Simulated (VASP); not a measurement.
These are PBE GGA, VASP's PBE PAW potentials (set 64) (plane waves; VASP 6.6.1) values and carry that method's errors.

A VASP calculation is set up with these files.

### POSCAR
```
Ga
1.0
  2.2600000000  -3.8300000000   0.0000000000
  2.2600000000   3.8300000000   0.0000000000
  0.0000000000   0.0000000000   4.5300000000
Ga
4
Cart
  2.2849730000   2.5962344400   4.1436453600
  2.3334748600   1.2012067300   1.9683665400
  2.2562890800  -1.2375342800   2.5914363300
  2.1652630600  -2.5599068900   0.3565563000
```

**INCAR**
```
SYSTEM = Ga
PREC = Accurate
ENCUT = 300
EDIFF = 1E-6
NELM = 100
ALGO = Normal
LREAL = .FALSE.
LASPH = .TRUE.
ISMEAR = -1
SIGMA = 0.1
GGA = PE
LMAXMIX = 4
LWAVE = .FALSE.
LCHARG = .FALSE.
ISIF = 2
```

**KPOINTS**
```
Regular mesh
0
G
 4 4 4
```

POTCAR, in this order: Ga_d (PBE.64 set). Program: vasp_std.

What VASP printed:

OSZICAR:
```
       N       E                     dE             d eps       ncg     rms          rms(c)
DAV:   1     0.297513146216E+03    0.29751E+03   -0.19542E+04  2275   0.233E+03
DAV:   2     0.210706066385E+02   -0.27644E+03   -0.27155E+03  2337   0.455E+02
DAV:   3    -0.108906398235E+02   -0.31961E+02   -0.31673E+02  2512   0.130E+02
DAV:   4    -0.117051977754E+02   -0.81456E+00   -0.81136E+00  2508   0.247E+01
DAV:   5    -0.117230751608E+02   -0.17877E-01   -0.17857E-01  2671   0.346E+00    0.246E+00
DAV:   6    -0.116420492598E+02    0.81026E-01   -0.19817E-01  2653   0.636E+00    0.135E+00
DAV:   7    -0.116268007799E+02    0.15248E-01   -0.79334E-02  2904   0.359E+00    0.311E-01
DAV:   8    -0.116258152359E+02    0.98554E-03   -0.15283E-02  2526   0.365E+00    0.712E-02
DAV:   9    -0.116260104914E+02   -0.19526E-03   -0.39862E-03  2625   0.186E+00    0.361E-02
DAV:  10    -0.116261177923E+02   -0.10730E-03   -0.11735E-03  2609   0.525E-01    0.198E-02
DAV:  11    -0.116261317812E+02   -0.13989E-04   -0.23859E-04  2631   0.426E-01    0.880E-03
DAV:  12    -0.116261361053E+02   -0.43241E-05   -0.59865E-05  2612   0.217E-01    0.347E-03
DAV:  13    -0.116261385854E+02   -0.24801E-05   -0.34456E-05  3177   0.537E-02    0.188E-03
DAV:  14    -0.116261385226E+02    0.62781E-07   -0.20037E-06  1627   0.252E-02
   1 F= -.11626139E+02 E0= -.11611819E+02  d E =-.286400E-01
```

### OUTCAR
```
------------------------ aborting loop because EDIFF is reached ----------------------------------------
  FORCE on cell =-STRESS in cart. coord.  units (eV):
  Direction    XX          YY          ZZ          XY          YZ          ZX
  --------------------------------------------------------------------------------------
  Total        2.3235646      0.6675301      1.1155149      0.0081157      0.2509739     -0.1489398
  in kB       47.4711696     13.6378533     22.7903274      0.1658072      5.1274766     -3.0428875
  external PRESSURE =      27.9664501 kB  Pullay stress =       0.0000000 kB
  volume of cell :       78.42
      direct lattice vectors                 reciprocal lattice vectors
     2.260000000 -3.830000000  0.000000000     0.221238938 -0.130548303  0.000000000
     2.260000000  3.830000000  0.000000000     0.221238938  0.130548303  0.000000000
     0.000000000  0.000000000  4.530000000     0.000000000  0.000000000  0.220750552
 POSITION                                       TOTAL-FORCE (eV/Angst)
 -----------------------------------------------------------------------------------
      2.28497      2.59623      4.14365        -0.383026      0.542939      0.298346
      2.33347      1.20121      1.96837        -0.493664     -0.197906     -0.322546
      2.25629     -1.23753      2.59144         0.323384      0.255060      0.155822
      2.16526     -2.55991      0.35656         0.553306     -0.600094     -0.131622
 -----------------------------------------------------------------------------------
    total drift:                                0.001154     -0.000118      0.003296
  FREE ENERGIE OF THE ION-ELECTRON SYSTEM (eV)
  ---------------------------------------------------
  free  energy   TOTEN  =       -11.6261385226 eV

  energy  without entropy=      -11.5974984901  energy(sigma->0) =      -11.61181851
```
(Selected blocks of OUTCAR.)

### OUTCAR
```
 val. band max:        4.9329888647   @ k =   0.5000   0.2500   0.0000

 cond. band min:       5.1612435098   @ k =  -0.2500   0.2500   0.2500


 Fermi energy:         4.9920568178

 k-point     1 :       0.0000    0.0000    0.0000
  band No.  band energies     occupation
      1     -10.1713      2.00000
      2     -10.1220      2.00000
      3     -10.0742      2.00000
      4     -10.0615      2.00000
      5     -10.0530      2.00000
      6     -10.0464      2.00000
      7     -10.0073      2.00000
      8      -9.9327      2.00000
      9      -9.9098      2.00000
     10      -9.8895      2.00000
     11      -9.8807      2.00000
     12      -9.8539      2.00000
     13      -9.8408      2.00000
     14      -9.8048      2.00000
     15      -9.7943      2.00000
     16      -9.7129      2.00000
     17      -9.7036      2.00000
     18      -9.6805      2.00000
     19      -9.6472      2.00000
     20      -9.5972      2.00000
     21      -6.0799      2.00000
     22       0.8361      2.00000
     23       1.2875      2.00000
     24       3.1001      2.00000
     25       3.1415      2.00000
     26       4.4819      1.98790
     27       5.7176      0.00141
     28       5.9454      0.00014
     29       6.5060      0.00000
     30       9.8167      0.00000
     31      10.0777      0.00000

 k-point     2 :       0.2500    0.0000    0.0000
  band No.  band energies     occupation
      1     -10.1623      2.00000
      2     -10.1073      2.00000
      3     -10.0972      2.00000
      4     -10.0790      2.00000
      5     -10.0663      2.00000
      6     -10.0281      2.00000
      7      -9.9979      2.00000
      8      -9.9813      2.00000
      9      -9.9369      2.00000
     10      -9.8969      2.00000
     11      -9.8678      2.00000
     12      -9.8382      2.00000
     13      -9.8057      2.00000
     14      -9.7766      2.00000
     15      -9.7674      2.00000
     16      -9.7203      2.00000
     17      -9.6950      2.00000
...
```

At this cut-off the stress carries a Pulay error, which pulls relaxed volumes low.

The structure is a typed Ga crystal. The cell was not relaxed at this level, atoms are displaced from their ideal sites. The k-mesh is coarse (spacing up to 0.40 per Å, 2π included), so the numbers may not be converged in it.
